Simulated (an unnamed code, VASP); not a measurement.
## WSe2 in two plane-wave programs

One calculation is typed for both programs; each brings its own data sets. How far apart do they land? Of the first pair: The structure shown is the start of the unnamed-code relaxation below; VASP solves that cell, so the two are compared at the walk's first step.

Calculated with the unnamed code; plane waves, with VASP 6.6.1 beside it; r2SCAN with D3(BJ).

## Step 1: The structure

It takes space group P6_3/mmc (No. 194, hexagonal). The conventional cell has a = 3.300 Å, b = 3.300 Å, c = 13.050 Å, α = 90.00°, β = 90.00°, γ = 120.00°. Nearest to Se lie 3 W at 2.54 Å. W has 6 Se at 2.54 Å nearest. Farther neighbours and most contacts between anions are not listed.

## Step 2: unnamed code: relaxation, r2SCAN with D3(BJ)

The unnamed code runs on its default PAW (the set named soft_2) files.

The two programs are compared at the cell with which this relaxation starts, whose forces are those of its first step.

Contents of input.yaml:

```yaml
crystal:
  lattice:
    - [3.3, 0.0, 0.0]
    - [-1.65, 2.8578838325, 0.0]
    - [0.0, 0.0, 13.05]
  atoms:
    - { symbol: Se, position: [0.3333333333, 0.6666666667, 0.0] }
    - { symbol: W, position: [0.0, 0.0, 0.1287356322] }
    - { symbol: Se, position: [0.3333333333, 0.6666666667, 0.2574712644] }
    - { symbol: Se, position: [0.0, 0.0, 0.5] }
    - { symbol: W, position: [0.3333333333, 0.6666666667, 0.6287356322] }
    - { symbol: Se, position: [0.0, 0.0, 0.7574712644] }
kpoints:
  mp_grid: { grid: [8, 8, 2] }
scf:
  occupations: { method: fixed }
  max_iter: 120
hamiltonian:
  xc: r2scan
  dispersion: d3bj
output: {}
relax:
  f_tol: 0.01
  max_steps: 40
  cell: { fix: [a, b, angles] }
```

On the command line:

```bash
dft run input.yaml --threads 4 --pin off --max-ram 10240MiB --backend cpu --events-out ev --progress --plain --runs-dir out
```

Numbers of over 12 decimals in the logs are rounded to 6 here.

The program printed:

```text
Warning: the engine holds no damping parameters fitted to this dispersion correction and functional, so the run takes those fitted to r2scan beside the three-body term, which d3bj leaves out (hamiltonian.dispersion, under Limitations)
Engine: dft, x86_64-unknown-linux-gnu
Pseudopotentials: kind: paw
Pseudopotential: Se, paw, valence charge 16, recommended cutoff 500 eV (meta_gga), Se.paw
Pseudopotential: W, paw, valence charge 14, recommended cutoff 500 eV (meta_gga), W.paw
Functional definition: r2SCAN
  parameter k0 = 0.174
  parameter k1 = 0.065
  parameter a1 = 4.9479
  exchange = r2scan_x(k0 = k0, k1 = k1, a1 = a1)
  correlation = r2scan_c
Crystal: 6 atoms, lattice volume = 123.075 Å³
Basis set: ecut = 500 eV, 3095 PW (Γ), exchange–correlation on 100×100×384 points (64 copies of the dense FFT grid, shifted against one another)
Bands: 56, of which v1, the nominal top of the filled ones, is band 46 counted from 1 (45 counted from 0)
Symmetry: 24 space group operations
Space group: P63/mmc (ITA 194), of the structure as read, at distance tolerance 5.0e-5 Å
k-points: 20 of 128
Non-local potential: Se, projectors of the file, l = 0: 2, l = 1: 2, l = 2: 3, l = 3: 1
Non-local potential: W, projectors of the file, l = 0: 3, l = 1: 2, l = 2: 2, l = 3: 1
PAW form: soft (Blöchl's): semilocal exchange-correlation on the pseudo side does not see the compensation charge
PAW frozen core: Se, regenerated for the run's functional (the file was generated under x = pbe(κ = 0.804, μ = 0.219515), c = pbe(β = 0.066725))
PAW frozen core: W, regenerated for the run's functional (the file was generated under x = pbe(κ = 0.804, μ = 0.219515), c = pbe(β = 0.066725))
PAW one-centre angular grid: Se, 590 points (default); XC on 160 Gauss nodes
PAW one-centre angular grid: W, 590 points (default); XC on 160 Gauss nodes
Initial density: superposition of atomic densities (neutral atoms: chi_scale 0, normalization atom), corrected by the library's trained network
Initial wavefunctions: pseudopotential atomic-orbital guess
Functional: x = r2scan, c = r2scan; τ floored in thin density (d = 2e-4 eV/Å³)
SCF iter   1: F=—  HF=-42711.909011 eV  |F-HF|=—  |Δ(HF+E_count)|=         —  Δρ=5.95e-3  dr2=4.56e-2  dr2_τ=8.29e-2  ethr=1.77e-3  ⟨swp⟩=4.9  Hψ=3519  notcnv=0  defer=137
preconditioner: auto → Resta (q_TF=auto, 2.599 Å⁻¹)  ε∞=5.5  [insulator: Δε(μ)=1.227 eV  Ē_g=9.422 eV  n_scr=40 (ndim 8)  ℏωp=20.1 eV  f_vac=0.047  ε∞_Penn≈5.5]
SCF iter   2: F=—  HF=-42712.028753 eV  |F-HF|=—  |Δ(HF+E_count)|=   1.20e-1  Δρ=3.82e-3  dr2=8.27e-3  dr2_τ=1.61e-3  ethr=4.95e-5  ⟨swp⟩=2.8  Hψ=2167  notcnv=0  defer=154
SCF iter   3: F=—  HF=-42712.036693 eV  |F-HF|=—  |Δ(HF+E_count)|=   7.94e-3  Δρ=1.71e-3  dr2=2.20e-3  dr2_τ=1.64e-4  ethr=8.98e-6  ⟨swp⟩=2.0  Hψ=1394  notcnv=0  defer=138
automatic band count: iteration 3 solves 55 bands in place of 56: the levels show a gap, and the empty bands left out lie too high to hold charge; the band table lists the bands solved (type scf.n_extra_bands for more)
SCF iter   4: F=—  HF=-42712.038543 eV  |F-HF|=—  |Δ(HF+E_count)|=   1.85e-3  Δρ=2.51e-4  dr2=1.49e-4  dr2_τ=9.09e-6  ethr=2.39e-6  ⟨swp⟩=2.0  Hψ=1594  notcnv=0  defer=138
SCF iter   5: F=—  HF=-42712.038536 eV  |F-HF|=—  |Δ(HF+E_count)|=   7.32e-6  Δρ=8.29e-5  dr2=9.18e-6  dr2_τ=1.07e-6  ethr=1.62e-7  ⟨swp⟩=2.0  Hψ=1317  notcnv=0  defer=87
SCF iter   6: F=—  HF=-42712.038530 eV  |F-HF|=—  |Δ(HF+E_count)|=   5.58e-6  Δρ=3.45e-5  dr2=2.49e-6  dr2_τ=6.63e-8  ethr=9.98e-9  ⟨swp⟩=2.9  Hψ=1900  notcnv=0  defer=28
SCF iter   7: F=-42712.038531 eV  HF=-42712.038531 eV  |F-HF|=4.28e-8  |Δ(HF+E_count)|=   9.36e-7  Δρ=6.82e-6  dr2=5.23e-8  dr2_τ=3.60e-9  ethr=1.09e-10  ⟨swp⟩=3.8  Hψ=4184  notcnv=0
SCF 1 converged in 7 iterations: F = -42712.038531 eV  dr2 = 5.23e-8
  greatest PAW one-centre occupation: 1.000 electrons in one spin orbital (limit 2), on the Se atom at site 5 (counted from 0), in its partial waves of l = 2
relax step   1: F+E_penalty+E_count = -42712.03853115 eV  Δ(F+E_penalty+E_count) = +0.000e0 eV  max|allowed force component| = 3.237e-1 eV/Å  Δτ_max = 0.0000 Å  P = -1.576 GPa  Ω = 123.075 Å³  fix = [a, b, alpha, beta, gamma]  reactions: a -1.124, b -1.124 GPa  (7 SCF iters, dr2 threshold 1.00e-7 eV, accepted)
[...]
relax step   3: F+E_penalty+E_count = -42712.04982391 eV  Δ(F+E_penalty+E_count) = -1.129e-2 eV  max|allowed force component| = 1.214e-2 eV/Å  Δτ_max = 0.0181 Å  P = -0.172 GPa  Ω = 123.187 Å³  energy of the carried Pulay correction = -2.238e-5 eV  fix = [a, b, alpha, beta, gamma]  reactions: a -0.232, b -0.232 GPa  (10 SCF iters, accepted)
[...]
relax step   4: F+E_penalty+E_count = -42712.04982511 eV  Δ(F+E_penalty+E_count) = -1.203e-6 eV  max|allowed force component| = 2.936e-4 eV/Å  Δτ_max = 0.0023 Å  P = -0.142 GPa  Ω = 123.317 Å³  energy of the carried Pulay correction = -4.829e-5 eV  fix = [a, b, alpha, beta, gamma]  reactions: a -0.207, b -0.207 GPa  (6 SCF iters, dr2 threshold 9.20e-9 eV, accepted)
[...]
relax step   5: F+E_penalty+E_count = -42712.04986643 eV  Δ(F+E_penalty+E_count) = -4.131e-5 eV  max|allowed force component| = 2.920e-4 eV/Å  Δτ_max = 0.0000 Å  P = -0.142 GPa  Ω = 123.317 Å³  fix = [a, b, alpha, beta, gamma]  reactions: a -0.207, b -0.207 GPa  stress off target by 1.17e-2 GPa on what of the cell is left free  SCF on the basis re-selected at this cell (its energy is not comparable with the rows above)  (5 SCF iters)
basis re-selected at this cell: Δ(F+E_penalty+E_count) = -4.131e-5 eV, ΔP = +0.000 GPa vs the last step (what re-selecting the basis moved, of the pressure what is left beyond the Pulay correction that the steps carried, after the strain that the cell walked since its last selection, with what the two solves' SCF thresholds leave and, on support functions, any second-order correction that the steps lacked; it is no m [...]
SCF converged after 5 iterations
Free energy (F): -42712.049866 eV
Harris-Foulkes:  -42712.049866 eV  (|F-HF|=2.62e-10)
Internal energy: -42712.049866 eV  (E = F + TS)
E sigma→0 (E₀):  -42712.049866 eV
Fermi energy:    12.544342 eV
--- Per-component energies (eV) ---
  E_band       = -1790.388207
  E_kinetic    = 1381.479734
  E_local      = -11674.447019  (includes V_loc(G=0)·N_el)
  E_nonlocal   = -2376.543905
  E_hartree    = 5609.013297
  E_xc         = -893.455516
  E_vxc        = -945.676960  (∫ρ·V_xc dr)
  E_paw        = -24887.436124  (= ΣΔE_a)
  E_vpaw       = 559.266834  (= ΣTr[D̂ρ^β])
  E_aug_tail   = -0.000939  (compensation charges beyond the density's cutoff)
  E_vtau       = 47.507287  (kinetic-family band-sum trace: ∫τ·v_τ [+ j·A + Jᵃ·Aᵃ] dr)
  E_ewald      = -9861.122518
  E_disp       = -1.301898  (pairwise vdW)
  E_core_change = -8.234979  (= ΣΔE_core)
  E_smearing   = -0.000000  (= −TS)
  E_closure    = -0.000000  (closes the sum)
  Σ components = -42712.049866   (vs F -42712.049866, Δ=0.00e0)
--- Forces (eV/Å), atoms counted from 1 ---
  atom   1  Se     0.00000000    -0.00000000    -0.00029203
  atom   2  W     -0.00000000     0.00000000     0.00000000
  atom   3  Se     0.00000000    -0.00000000     0.00029203
  atom   4  Se     0.00000000     0.00000000    -0.00029203
  atom   5  W     -0.00000000    -0.00000000     0.00000000
  atom   6  Se     0.00000000     0.00000000     0.00029203
  max |Σ_I F_I| component: 9.25e-18 eV/Å
--- Stress (GPa, compression-positive) ---
       -0.206546       0.000000       0.000000
       -0.000000      -0.206546       0.000000
        0.000000       0.000000      -0.011730
  P = ⅓ Tr σ = -0.1416 GPa (-1.416 kbar)
--- Relaxed structure (4 steps of the walk, 3 accepted, 1 SCFs on fresh bases) ---
  F+E_penalty+E_count = -42712.04986643 eV   max|allowed force component| = 2.920e-4 eV/Å   (the final SCF, on the basis selected at the relaxed cell)
  cell:  # Å, volume = 123.3175 Å³
    - [3.300000, 0, 0.0]
    - [-1.650000, 2.857884, 0.0]
    - [0.0, 0.0, 13.075734]
  atoms:
    - { symbol: Se, position: [0.333333, 0.666667, 0.00155685] }
    - { symbol: W, position: [9.251858539620026e-18, -5.0885221963063406e-17, 0.1287356322] }
    - { symbol: Se, position: [0.333333, 0.666667, 0.255914] }
    - { symbol: Se, position: [9.251858539620026e-18, -5.0885221963063406e-17, 0.501557] }
    - { symbol: W, position: [0.333333, 0.666667, 0.6287356322] }
    - { symbol: Se, position: [9.251858539620026e-18, -5.0885221963063406e-17, 0.755914] }
```

The job ended after 15 s (4 threads of Intel Xeon Platinum 8488C (Sapphire Rapids), shared host; peak memory 0.85 GiB).

The column dr2 measures how far the density is from self-consistency, as an energy; F and HF (Harris–Foulkes) agree once it is small.

## Step 3: VASP: single point, r2SCAN with D3(BJ), start cell, pair 1

The same cell, functional and mesh now go to VASP, with its own data sets.

Lines of VASP's logs that name or quote its potential files are left out.

Contents of INCAR:

```
SYSTEM = WSe2
PREC = Accurate
ENCUT = 580
EDIFF = 1E-06
NELM = 120
ISMEAR = 0
SIGMA = 0.01
LREAL = .FALSE.
ALGO = Normal
METAGGA = R2SCAN
IVDW = 12
VDW_S6 = 1
VDW_S8 = 0.78981345
VDW_A1 = 0.49484001
VDW_A2 = 5.73083694
LASPH = .TRUE.
NBANDS = 24
LORBIT = 11
LWAVE = .FALSE.
LCHARG = .FALSE.
ISIF = 2
GGA_COMPAT = .FALSE.
EFERMI = MIDGAP
LMIXTAU = .TRUE.
KPAR = 2
```

Contents of POSCAR:

```
WSe2
1.0
    3.3000000000      0.0000000000      0.0000000000
   -1.6500000000      2.8578840000      0.0000000000
    0.0000000000      0.0000000000     13.0500000000
Se W
4 2
Direct
    0.3333333333      0.6666666667      0.0000000000
    0.3333333333      0.6666666667      0.2574712644
    0.0000000000      0.0000000000      0.5000000000
    0.0000000000      0.0000000000      0.7574712644
    0.0000000000      0.0000000000      0.1287356322
    0.3333333333      0.6666666667      0.6287356322
```

Contents of KPOINTS:

```
Automatic mesh
0
Gamma
8 8 2
0 0 0
```

Potentials, in the order of the species: Se and W (PBE family, release 64).

On the command line:

```bash
mpirun -np 2 vasp_std
```

The program printed:

```text
[banner, memory and clock lines left out]
running    2 mpi-ranks, on    1 nodes
 distrk:  each k-point on    1 cores,    2 groups
 distr:  one band on    1 cores,    1 groups

 POSCAR found type information on POSCAR SeW
 POSCAR found :  2 types and       6 ions
|                                                                             |
|               ----> ADVICE to this user running VASP <----                  |
|                                                                             |
|     You enforced a specific xc type in the INCAR file but a different       |
|     [... a line on the potential file left out ...]
|     I HOPE YOU KNOW WHAT YOU ARE DOING!                                     |
|                                                                             |

 LDA part: xc-table for (None), standard interpolation
 POSCAR, INCAR and KPOINTS ok, starting setup
 FFT: planning ... GRIDC
 FFT: planning ... GRID_SOFT
 FFT: planning ... GRID
 WAVECAR not read
 entering main loop
       N       E                     dE             d eps       ncg     rms          rms(c)
DAV:   1     0.833493254769E+02    0.83349E+02   -0.17377E+04   960   0.148E+03
DAV:   2    -0.151089991966E+03   -0.23444E+03   -0.22493E+03  1296   0.289E+02
DAV:   3    -0.168654494999E+03   -0.17565E+02   -0.17419E+02  1288   0.752E+01
DAV:   4    -0.169024571850E+03   -0.37008E+00   -0.36860E+00  1296   0.116E+01
DAV:   5    -0.169033077961E+03   -0.85061E-02   -0.85022E-02  1312   0.158E+00    0.279E+01
DAV:   6    -0.169132397194E+03   -0.99319E-01   -0.10211E+01  1376   0.153E+01    0.122E+01
DAV:   7    -0.165179033045E+03    0.39534E+01   -0.58504E+00  1320   0.135E+01    0.890E+00
DAV:   8    -0.164384264520E+03    0.79477E+00   -0.11458E+00  1320   0.683E+00    0.808E-01
DAV:   9    -0.163892522955E+03    0.49174E+00   -0.19364E-01  1264   0.302E+00    0.855E-01
DAV:  10    -0.163418864503E+03    0.47366E+00   -0.93820E-02  1056   0.245E+00    0.718E-01
DAV:  11    -0.163373592178E+03    0.45272E-01   -0.15185E-02  1248   0.103E+00    0.646E-01
DAV:  12    -0.163742676656E+03   -0.36908E+00   -0.30727E-01  1008   0.375E+00    0.241E-01
DAV:  13    -0.163747413425E+03   -0.47368E-02   -0.95990E-03  1272   0.709E-01    0.224E-01
DAV:  14    -0.163744209498E+03    0.32039E-02   -0.40493E-03  1160   0.381E-01    0.237E-01
DAV:  15    -0.163746040040E+03   -0.18305E-02   -0.28938E-03  1336   0.283E-01    0.116E-01
DAV:  16    -0.163748131005E+03   -0.20910E-02   -0.31463E-03  1064   0.429E-01    0.126E-01
DAV:  17    -0.163748463643E+03   -0.33264E-03   -0.31974E-04  1168   0.149E-01    0.103E-01
DAV:  18    -0.163748302060E+03    0.16158E-03   -0.64237E-04  1280   0.152E-01    0.439E-02
DAV:  19    -0.163748451386E+03   -0.14933E-03   -0.26288E-04  1184   0.116E-01    0.161E-02
DAV:  20    -0.163748458241E+03   -0.68547E-05   -0.34755E-05  1232   0.386E-02    0.115E-02
DAV:  21    -0.163748457433E+03    0.80737E-06   -0.36842E-06   976   0.117E-02
   1 F= -.16505283E+03 E0= -.16505283E+03  d E =0.000000E+00
```

Hardware: 2 MPI ranks of Intel Xeon Platinum 8488C (Sapphire Rapids), shared host.

Parts of OUTCAR (step 3):

```text
ion  position               nearest neighbor table
   1  0.333  0.667  0.000-   5 2.54   5 2.54   5 2.54
   2  0.333  0.667  0.257-   5 2.54   5 2.54   5 2.54
   3  0.000  0.000  0.500-   6 2.54   6 2.54   6 2.54
   4  0.000  0.000  0.757-   6 2.54   6 2.54   6 2.54
   5  0.000  0.000  0.129-   1 2.54   2 2.54   1 2.54   2 2.54   1 2.54   2 2.54
   6  0.333  0.667  0.629-   3 2.54   4 2.54   3 2.54   4 2.54   3 2.54   4 2.54

  LATTYP: Found a hexagonal cell.
 ALAT       =     3.3000000000
 C/A-ratio  =     3.9545454545

 Subroutine GETGRP returns: Found 24 space group operations
 (whereof  6 operations were pure point group operations)

The static configuration has the point symmetry C_3v.
 The point group associated with its full space group is D_6h.

 Found     20 irreducible k-points:

   k-points           NKPTS =     20   k-points in BZ     NKDIM =     20   number of bands    NBANDS=     24

   dimension x,y,z NGX =    28 NGY =   28 NGZ =  108
   dimension x,y,z NGXF=    56 NGYF=   56 NGZF=  216

   ENCUT  =  580.0 eV  42.63 Ry    6.53 a.u.   6.48  6.48 25.63*2*pi/ulx,y,z

   NELECT =      36.0000    total number of electrons

 k-points in reciprocal lattice and weights: Automatic mesh
   0.00000000  0.00000000  0.00000000       0.008
   0.12500000  0.00000000  0.00000000       0.047
   0.25000000  0.00000000  0.00000000       0.047
   0.37500000  0.00000000  0.00000000       0.047
   0.50000000  0.00000000  0.00000000       0.023
   0.12500000  0.12500000  0.00000000       0.047
   0.25000000  0.12500000  0.00000000       0.094
   0.37500000  0.12500000  0.00000000       0.094
   0.25000000  0.25000000  0.00000000       0.047
[...]
0.25000000  0.25000000  0.50000000       0.047
   0.37500000  0.25000000  0.50000000       0.047

 average (electrostatic) potential at core
       1 -57.8655       2 -57.8655       3 -57.8655       4 -57.8655       5 -46.6947
       6 -46.6947

 E-fermi :   5.5814

 k-point     1 :       0.0000    0.0000    0.0000
  band No.  band energies     occupation
    ...
     14       3.3957      2.00000
     15       3.3957      2.00000
     16       3.7945      2.00000
     17       3.8900      2.00000
     18       4.9710      2.00000
     19       7.7331      0.00000
     20       7.7331      0.00000
     21       7.7860      0.00000
     22       7.7860      0.00000
     23       7.7962      0.00000
    ...

 k-point     2 :       0.1250    0.0000    0.0000
  band No.  band energies     occupation
    ...
     14       3.0256      2.00000
     15       3.2232      2.00000
     16       3.9151      2.00000
     17       3.9775      2.00000
     18       4.5849      2.00000
     19       7.1153      0.00000
     20       7.4119      0.00000
     21       7.4917      0.00000
     22       7.4945      0.00000
     23       7.5873      0.00000
    ...

 k-point     3 :       0.2500    0.0000    0.0000
  band No.  band energies     occupation
    ...
     14       2.9434      2.00000
     15       3.0304      2.00000
     16       3.3574      2.00000
     17       3.6252      2.00000
     18       3.7440      2.00000
     19       6.4424      0.00000
     20       7.0497      0.00000
     21       7.2880      0.00000
     22       7.3221      0.00000
     23       7.4634      0.00000
    ...

 Edisp (eV)   -1.30437

  Total      -1.34719    -1.34719    -2.39110     0.00000     0.00000     0.00000
  in kB     -17.53756   -17.53756   -31.12709     0.00000     0.00000     0.00000
  external pressure =      -22.07 kB  Pullay stress =        0.00 kB

  energy-cutoff  :      580.00
  volume of cell :      123.07
      direct lattice vectors                 reciprocal lattice vectors
     3.300000000  0.000000000  0.000000000     0.303030303  0.174954617  0.000000000
    -1.650000000  2.857884000  0.000000000     0.000000000  0.349909234  0.000000000
     0.000000000  0.000000000 13.050000000     0.000000000  0.000000000  0.076628352

 POSITION                                       TOTAL-FORCE (eV/Angst)
 -----------------------------------------------------------------------------------
     -0.00000      1.90526      0.00000        -0.000000     -0.000000      0.388566
     -0.00000      1.90526      3.36000        -0.000000     -0.000000     -0.388566
      0.00000      0.00000      6.52500         0.000000     -0.000000      0.388566
      0.00000      0.00000      9.88500         0.000000      0.000000     -0.388566
      0.00000      0.00000      1.68000         0.000000      0.000000      0.000000
     -0.00000      1.90526      8.20500        -0.000000     -0.000000      0.000000
 -----------------------------------------------------------------------------------
    total drift:                                0.000000     -0.000000     -0.000001

  FREE ENERGIE OF THE ION-ELECTRON SYSTEM (eV)
  ---------------------------------------------------
  free  energy   TOTEN  =      -165.0528295793 eV

  energy  without entropy=     -165.0528295793  energy(sigma->0) =     -165.05282958

 total charge
# of ion       s       p       d       tot
------------------------------------------
    1        1.475   2.390   0.069   3.934
    2        1.475   2.390   0.069   3.934
    3        1.475   2.390   0.069   3.934
    4        1.475   2.390   0.069   3.934
    5        0.507   0.616   4.159   5.283
    6        0.507   0.616   4.159   5.283
--------------------------------------------------
tot          6.916  10.792   8.593  26.301

[... 3 further parts left out ...]
```

This run has no spin polarisation, so a moment on W, if there is one, isn't seen. The data set W keeps the semicore shell frozen, which is cheaper and a little less accurate.

(Continued in part 2 of 2.)

[Lines on the potential files, build, host, timing and source positions are cut from VASP's logs without a mark.]

[Logs are printed without paths, hosts, clocks, repeated set-up lines and the standing remarks that a program may print on its own settings, such as how far it seeks lower states.]

[Hosts, paths, dates, database ids (printed as entryN), source tags and the programs' standing remarks are cut or masked in the printed files.]

[VASP runs that did not converge can be left out without a line of their own.]
